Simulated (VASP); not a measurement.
VASP runs on InP (zinc blende) share one base input (LDA (Ceperley-Alder, Perdew-Zunger), plane waves, VASP's LDA PAW potentials (set 64)) and change the settings named in each case.

**INCAR**
```
ALGO = Normal
EDIFF = 1E-7
ENCUT = 550
ISIF = 2
ISMEAR = 0
LASPH = .TRUE.
LCHARG = .FALSE.
LMAXMIX = 4
LREAL = .FALSE.
LWAVE = .FALSE.
NELM = 100
PREC = Accurate
SIGMA = 0.05
SYSTEM = InP
```

File POSCAR:
```
InP
4.1507170
  0.0000000000   0.7071067481   0.7071067481
  0.7071067481   0.0000000000   0.7071067481
  0.7071067481   0.7071067481   0.0000000000
In P
1 1
direct
  0.0000000000   0.0000000000   0.0000000000
  0.2500000000   0.2500000000   0.2500000000
```

**KPOINTS**
```
Automatic mesh
0
Gamma
7 7 7
0 0 0
```

POTCAR, in this order: In_d P (LDA.64 set). Program: vasp_std.

```csv
change,P (GPa),electronic steps
base run,-1.49,13
"LOPTICS = .TRUE., NBANDS = 10, NEDOS = 601",-1.49,13
"LOPTICS = .TRUE., NBANDS = 11, NEDOS = 601",-1.49,13
"LOPTICS = .TRUE., NBANDS = 13, NEDOS = 601",-1.49,13
"LOPTICS = .TRUE., NBANDS = 17, NEDOS = 601",-1.49,13
"LOPTICS = .TRUE., NBANDS = 25, NEDOS = 601",-1.49,13
"LOPTICS = .TRUE., NBANDS = 41, NEDOS = 601",-1.48,12
"LOPTICS = .TRUE., NBANDS = 73, NEDOS = 601",-1.48,13
"LOPTICS = .TRUE., NBANDS = 137, NEDOS = 601",-1.48,12
```

The compound is InP in the zinc blende structure. The cell was not relaxed at this level.
